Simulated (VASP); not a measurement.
Given:

```xyz
6
Lattice="4.5089 0.0000 0.0000 0.0000 4.5089 0.0000 0.0000 0.0000 3.1263" Properties=species:S:1:pos:R:3 pbc="T T T"
Mn     4.5089     0.0000     0.0000
Mn     2.2544     2.2544     1.5631
F      1.3605     1.3605     3.1263
F      3.6149     0.8939     1.5631
F      0.8939     3.6149     1.5631
F      3.1484     3.1484     0.0000
```
Starting moments (μB, in the order of the record's atoms Mn Mn F F F F): 4.4 -4.4 0.0 0.0 0.0 0.0.

Level of theory: LDA (Ceperley-Alder, Perdew-Zunger), VASP's LDA PAW potentials (set 64) (plane waves; VASP). Run with 620 eV cut-off, 5×5×7 Γ-centred mesh, Gaussian smearing of 0.050 eV, potentials Mn_pv F.

The starting cell is already compressed: its pressure is about 20 GPa at this level. Energy and stress use the plane-wave basis of the starting cell.

**Question.** The ions, cell shape and volume at an external pressure of 30.0 GPa are relaxed. Predict the relaxed structure.

**Answer.** 
```xyz
6
Lattice="4.4094 0.0000 0.0000 0.0000 4.4094 0.0000 0.0000 0.0000 3.1133" Properties=species:S:1:pos:R:3 pbc="T T T"
Mn     4.4094     0.0000     0.0000
Mn     2.2047     2.2047     1.5567
F      1.3356     1.3356     0.0000
F      3.5402     0.8691     1.5567
F      0.8691     3.5402     1.5567
F      3.0738     3.0738     0.0000
```
Space group P4_2/mnm (136), at a tolerance of 0.03 Å. The cell ends with 0.00 μB, on the sites 4.26 -4.26 -0.03 0.03 0.03 -0.03 μB.

**Question.** How do energy and volume change from the first to the last step?

**Answer.** The energy (σ→0) changes by +78.4 meV/atom and the volume by -4.8 %, in 10 ionic steps.

The compound is MnF2 in the rutile structure. This run relaxes it under an external pressure of 30 GPa, where real MnF2 has left the rutile structure for denser phases. Symmetry was kept, so distortions that lower it aren't found.
